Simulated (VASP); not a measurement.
# BeSi2Os2 (P1) in VASP: single point with r2SCAN

Aim: the single point of BeSi2Os2 with r2SCAN.

Program: VASP 6.6.1. These are calculated values, not measurements. Logs are shortened: lines on timing, memory, paths and dates and some standing lists are left out, and cuts for length are marked.

### Step 1. Starting point

The typed cell holds 5 atoms: a = 3.718 Å, b = 3.948 Å, c = 5.400 Å, α = 69.73°, β = 72.88°, γ = 92.06°.

The cell was built by a generator and needn't be a form met in nature.

### Step 2. Single point, r2SCAN

POSCAR reads:

```
BeSi2Os2
1.0
   -0.0690940000      3.7162050000      0.0798820000
    3.9477680000     -0.0690940000      0.0157990000
    1.9204120000      1.7278670000     -4.7414530000
Os Si Be
2 2 1
Direct
    0.7789850000      0.2366770000      0.4967220000
    0.2523080000      0.7197230000      0.5091330000
    0.4176450000      0.3978700000      0.2671850000
    0.6049350000      0.5888490000      0.7551290000
    0.9934540000      0.0201950000      0.9560640000
```

INCAR.step1 reads:

```
SYSTEM = BeSi2Os2
PREC = Accurate
ENCUT = 520
ISMEAR = -5
SIGMA = 0.1
LREAL = .FALSE.
LASPH = .TRUE.
NELM = 100
LMAXMIX = 4
GGA = PE
ALGO = Normal
EDIFF = 1E-4
LWAVE = .TRUE.
LCHARG = .FALSE.
```

INCAR.step2 reads:

```
SYSTEM = BeSi2Os2
PREC = Accurate
ENCUT = 520
EDIFF = 1E-7
ISMEAR = -5
SIGMA = 0.1
LREAL = .FALSE.
LASPH = .TRUE.
NELM = 100
ALGO = Normal
ISIF = 2
LWAVE = .FALSE.
LCHARG = .FALSE.
LMAXMIX = 4
METAGGA = R2SCAN
LMIXTAU = .TRUE.
LORBIT = 10
ISTART = 1
```

KPOINTS reads:

```
Automatic mesh
0
G
  5 5 4
  0 0 0
```

Potentials or basis: VASP PAW PBE potentials, release 64 (Os, Si, Be).

Launch:

```
$ cat potpaw_PBE.64/Os/POTCAR potpaw_PBE.64/Si/POTCAR potpaw_PBE.64/Be/POTCAR > POTCAR
$ cp INCAR.step1 INCAR
$ mpirun -np 1 vasp_std > vasp.out
$ cp INCAR.step2 INCAR
$ mpirun -np 1 vasp_std > vasp.out
```

OUTCAR:

```text
SYSTEM = BeSi2Os2
   PREC = Accurate
   ENCUT = 520
   EDIFF = 1E-7
   ISMEAR = -5
   LREAL = .FALSE.
   LASPH = .TRUE.
   NELM = 100
   ISIF = 2
   METAGGA = R2SCAN
   LORBIT = 10
   ISTART = 1

 ion  position               nearest neighbor table
   1  0.779  0.237  0.497-   3 2.06   4 2.28   3 2.28   4 2.41   2 2.58   5 2.69   2 2.74   2 2.75
                             2 2.78
   2  0.252  0.720  0.509-   4 2.09   3 2.11   4 2.32   3 2.50   1 2.58   1 2.74   1 2.75   1 2.78
                             5 2.86
   3  0.418  0.398  0.267-   1 2.06   2 2.11   1 2.28   4 2.47   2 2.50
   4  0.605  0.589  0.755-   2 2.09   1 2.28   2 2.32   1 2.41   3 2.47
   5  0.993  0.020  0.956-   1 2.69   2 2.86

  LATTYP: Found a triclinic cell.
 ALAT       =     3.9484042056
 B/A-ratio  =     1.3486237745
 C/A-ratio  =     1.4136941724
 COS(alpha) =     0.0001226550
 COS(beta)  =     0.3591448906
 COS(gamma) =     0.7163706060

  Lattice vectors:

 A1 = (  -3.9477680000,   0.0690940000,  -0.0157990000)
 A2 = (  -3.8786740000,  -3.6471110000,  -0.0956810000)
 A3 = (  -1.9895060000,   1.9883380000,   4.8213350000)

Analysis of symmetry for initial positions (statically):
=====================================================================
 Subroutine PRICEL returns:
 Original cell was already a primitive cell.

 Routine SETGRP: Setting up the symmetry group for a
 triclinic supercell.

 Subroutine GETGRP returns: Found  1 space group operations
 (whereof  1 operations were pure point group operations)
 out of a pool of  2 trial point group operations.

The static configuration has the point symmetry C_1 .

Analysis of symmetry for dynamics (positions and initial velocities):
=====================================================================
 Subroutine PRICEL returns:
 Original cell was already a primitive cell.

 Routine SETGRP: Setting up the symmetry group for a
 triclinic supercell.

 Subroutine GETGRP returns: Found  1 space group operations
 (whereof  1 operations were pure point group operations)
 out of a pool of  2 trial point group operations.

The dynamic configuration has the point symmetry C_1 .

 Subroutine INISYM returns: Found  1 space group operations
 (whereof  1 operations are pure point group operations),
 and found     1 'primitive' translations

----------------------------------------------------------------------------------------

                                     Primitive cell

  volume of cell :      70.2080
[... 112 lines left out ...]
   ISMEAR =    -5;   SIGMA  =   0.10  broadening in eV -4-tet -1-fermi 0-gaus
   EFERMI_NEDOS =   21; number of points for ismear=-14 and -15
   IALGO  =     38    algorithm
   IMIX   =      4    mixing-type and parameters
     AMIX     =   0.40;   BMIX     =  1.00
     AMIX_MAG =   1.60;   BMIX_MAG =  1.00
  volume/ion in A,a.u.               =      14.04        94.76
  Fermi-wavevector in a.u.,A,eV,Ry     =   1.175629  2.221617 18.804671  1.382104
  Thomas-Fermi vector in A             =   2.312007
   LORBIT       =     10    0 simple, 1 ext, 2 COOP (PROOUT), +10 PAW based schemes
   METAGGA = R2SCAN    functional components
   LHFCALC =     F    Hartree Fock is set to
   AEXX    =    0.0000 exact exchange contribution
   IVDW    =     0    specifies the selected vdW correction
   LEPSILON=     F    determine dielectric tensor
   LRPA    =     F    only Hartree local field effects (RPA)
 non-spin polarized calculation
 Fermi weights with tetrahedron method with Bloechl corrections
  energy-cutoff  :      520.00
  volume of cell :       70.21
 maximum number of plane-waves:      1907
   NGX = 13   NGY = 15   NGZ = 21

 number of electron      26.0000000 magnetization

 Free energy of the ion-electron system (eV)
  ---------------------------------------------------
  ext. energy  EPLUGINS =         0.00000000
  ---------------------------------------------------
  free energy    TOTEN  =      -123.98521378 eV

  energy without entropy =     -123.98521378  energy(sigma->0) =     -123.98521378

 E-fermi :   8.1459     XC(G=0): -12.4897

 val. band max:        8.3519576949   @ k =   0.0000   0.0000   0.5000
 cond. band min:       8.0024605555   @ k =   0.4000   0.2000   0.2500
 fundamental gap:     -0.3494971394
 Fermi energy:         8.1459212244

 k-point     1 :       0.0000    0.0000    0.0000
  band No.  band energies     occupation
      1      -4.8366      2.00000
      2      -1.2902      2.00000
      3       0.5380      2.00000
      4       2.0283      2.00000
      5       2.0984      2.00000
      6       2.4744      2.00000
[... 457 lines left out ...]
      4       1.9790      2.00000
      5       3.0021      2.00000
      6       3.3279      2.00000
[... 9 lines left out ...]
     16      11.4378      0.00000
     17      12.3874      0.00000

 [... further k-points ...]

------------------------ aborting loop because EDIFF is reached ----------------------------------------

  FORCE on cell =-STRESS in cart. coord.  units (eV):
  Direction    XX          YY          ZZ          XY          YZ          ZX
  --------------------------------------------------------------------------------------
  -------------------------------------------------------------------------------------
  Total       16.9364755     28.3541581      5.0245851      0.7671090     -7.4580668     -4.8894283
  in kB      386.4977883    647.0543073    114.6632317     17.5057638   -170.1963506   -111.5788951
  external PRESSURE =     382.7384424 kB  Pullay stress =       0.0000000 kB

 VOLUME and BASIS-vectors are now :
 -----------------------------------------------------------------------------
  energy-cutoff  :      520.00
  volume of cell :       70.21
      direct lattice vectors                 reciprocal lattice vectors
    -0.069094000  3.716205000  0.079882000     0.004277395  0.267042171  0.099047216
     3.947768000 -0.069094000  0.015799000     0.252937508  0.002481193  0.103350470
     1.920412000  1.727867000 -4.741453000     0.000914877  0.004507281 -0.208892733

 POSITION                                       TOTAL-FORCE (eV/Angst)
 -----------------------------------------------------------------------------------
      1.83443      3.73678     -2.28922        -2.706260      3.360120     -3.046373
      3.80161      1.76761     -2.38250         5.193223     -2.900587      0.396516
      2.05495      1.98622     -1.22720        -3.846934     -3.876903      7.194810
      3.73300      3.51214     -3.52278         1.158068      3.568346     -4.911148
      1.84712      5.34243     -4.45345         0.201904     -0.150976      0.366195
 -----------------------------------------------------------------------------------
    total drift:                                0.000060     -0.000042     -0.000191

  FREE ENERGIE OF THE ION-ELECTRON SYSTEM (eV)
  ---------------------------------------------------
  free  energy   TOTEN  =      -123.9852137756 eV

  energy  without entropy=     -123.9852137756  energy(sigma->0) =     -123.98521378

 total charge

# of ion       s       p       d       tot
------------------------------------------
    1        0.707   0.775   6.630   8.112
    2        0.713   0.776   6.660   8.149
    3        0.790   1.095   0.000   1.885
    4        0.767   1.051   0.000   1.819
    5        0.293   0.321   0.000   0.614
--------------------------------------------------
tot          3.271   4.018  13.290  20.579
```

OSZICAR.step1:

```text
N       E                     dE             d eps       ncg     rms          rms(c)
DAV:   1     0.141074913574E+03    0.14107E+03   -0.11647E+04  1734   0.138E+03
DAV:   2    -0.188593188572E+02   -0.15993E+03   -0.15506E+03  1823   0.379E+02
DAV:   3    -0.346741826180E+02   -0.15815E+02   -0.15491E+02  2462   0.860E+01
DAV:   4    -0.350195797539E+02   -0.34540E+00   -0.34544E+00  2058   0.152E+01
DAV:   5    -0.350264322534E+02   -0.68525E-02   -0.67996E-02  2439   0.197E+00    0.304E+01
DAV:   6    -0.333576938437E+02    0.16687E+01   -0.30930E+00  2058   0.102E+01    0.152E+01
DAV:   7    -0.330468658221E+02    0.31083E+00   -0.14644E+00  2321   0.687E+00    0.309E+00
DAV:   8    -0.330236080546E+02    0.23258E-01   -0.19527E-01  2216   0.364E+00    0.932E-01
DAV:   9    -0.330143366114E+02    0.92714E-02   -0.40687E-02  2274   0.163E+00    0.380E-01
DAV:  10    -0.330145334260E+02   -0.19681E-03   -0.68774E-03  2318   0.794E-01    0.244E-01
DAV:  11    -0.330142129114E+02    0.32051E-03   -0.57159E-04  1784   0.223E-01    0.105E-01
DAV:  12    -0.330140831896E+02    0.12972E-03   -0.14555E-04  1006   0.992E-02    0.508E-02
DAV:  13    -0.330140871730E+02   -0.39834E-05   -0.60799E-05   940   0.116E-01
   1 F= -.33014087E+02 E0= -.33014087E+02  d E =0.000000E+00
```

It took 3.3 min on 1 thread of AMD EPYC 7R13 (Zen 3), shared host; peak memory 0.2 GiB.

Results:

```
Free energy                                           : -123.9852 eV
Pressure                                              : 38.3 GPa
Largest force                                         : 9.033 eV/Å
Band gap on the k mesh                                : none (metal or under the smearing width)
Valence electrons inside the program's atomic spheres : Os 8.11, 8.15; Si 1.89, 1.82; Be 0.61
```

Forces in eV/Å, atoms in the order of the input:
```
Os  -2.706  3.360 -3.046
Os   5.193 -2.901  0.397
Si  -3.847 -3.877  7.195
Si   1.158  3.568 -4.911
Be   0.202 -0.151  0.366
```

Caveat: the pressure on the cell as given is tens of GPa; the PAW data sets were made with another functional, which shifts forces and pressure a little; tetrahedron occupations give inexact forces and stress in metals. The run has no spin-orbit coupling, so splittings on Os are missing.
